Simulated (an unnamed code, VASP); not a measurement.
Cd2SO: VASP beside the unnamed code

The input INCAR:

```
PREC     = Accurate       # precision mode
ENCUT    = 520            # plane-wave cutoff, eV
EDIFF    = 1E-6           # SCF threshold, eV
ISMEAR   = -1             # smearing method
SIGMA    = 0.02           # smearing width, eV
LREAL    = False          # projectors in reciprocal space
LASPH    = True           # aspherical terms in the spheres
NELM     = 100            # most SCF steps
ALGO     = Normal         # electronic algorithm
ISIF     = 2              # what is computed and relaxed
LWAVE    = False          # write WAVECAR
LCHARG   = True           # write CHGCAR
GGA      = PE             # functional
LELF     = True           # ELF
LVHAR    = True         
NBANDS   = 26             # bands
```

KPOINTS

```
regular mesh
0
Gamma
  6 6 4
```

The input POSCAR:

```
Cd2SO
1.0
    3.8592867240      0.0000000000      0.0000000000
   -1.9296433620      3.3422403435      0.0000000000
    0.0000000000      0.0000000000      6.3534433022
O S Cd
1 1 2
Direct
    0.6666666667      0.3333333333      0.0049300252
    0.3333333333      0.6666666667      0.4914436408
    0.6666666667      0.3333333333      0.6613578965
    0.3333333333      0.6666666667      0.0922684375
```

Input for the unnamed code:

```yaml
crystal:
  lattice:
    - [3.859286724, 0.0, 0.0]
    - [-1.929643362, 3.3422403435, 0.0]
    - [0.0, 0.0, 6.3534433022]
  atoms:
    - { symbol: O, position: [0.6666666667, 0.3333333333, 0.0049300252] }
    - { symbol: S, position: [0.3333333333, 0.6666666667, 0.4914436408] }
    - { symbol: Cd, position: [0.6666666667, 0.3333333333, 0.6613578965] }
    - { symbol: Cd, position: [0.3333333333, 0.6666666667, 0.0922684375] }
kpoints:
  mp_grid: { grid: [6, 6, 4] }
hamiltonian:
  xc: pbe
scf:
  occupations: { method: fermi_dirac, width: 0.02 }
  n_extra_bands: 5
output:
  forces: true
  stress: true
  eigenvalues: true
```

The cell was built by a generator and needn't be a form met in nature.

Alike in both runs: task single point; functional PBE; k mesh 6 × 6 × 4; occupations fermi-dirac, width 0.02 eV; no spin polarisation.

```csv
,VASP,unnamed code
version,VASP 6.6.1,unnamed code
potentials or method,"VASP PAW PBE potentials, release 64 (O, S, Cd)","plane waves, PAW"
plane-wave cutoff (eV),520,420
valence electrons in the cell,36,52
```

```tsv
	VASP	unnamed code	unnamed code less VASP
pressure (GPa)	3.0	2.3	-0.64
largest component of the traceless stress (GPa)	0.23	0.09	-0.133
rms of the force components (eV/Å)	0.056	0.035	-0.0203
```

Atom by atom the forces differ by 0.022 eV/Å (rms over components). The two sets of potentials don't hold the same shells in valence.

Run times:

|  | VASP | unnamed code |
| --- | --- | --- |
| wall time | not given | 2.7 s |
| run on | 1 core | 4 threads |
| processor | Intel Xeon Platinum 8488C (Sapphire Rapids) | not recorded |
| launch command | `mpirun -np 1 vasp_std > vasp.out` | `dft run input.yaml --threads 4 --pin off --max-ram 3686MiB --backend cpu --events-out ev --progress --plain --runs-dir out` |

Each run was timed once on a host shared with other jobs, which can slow it. A run may also have computed things that aren't shown. The unnamed code was a development build.
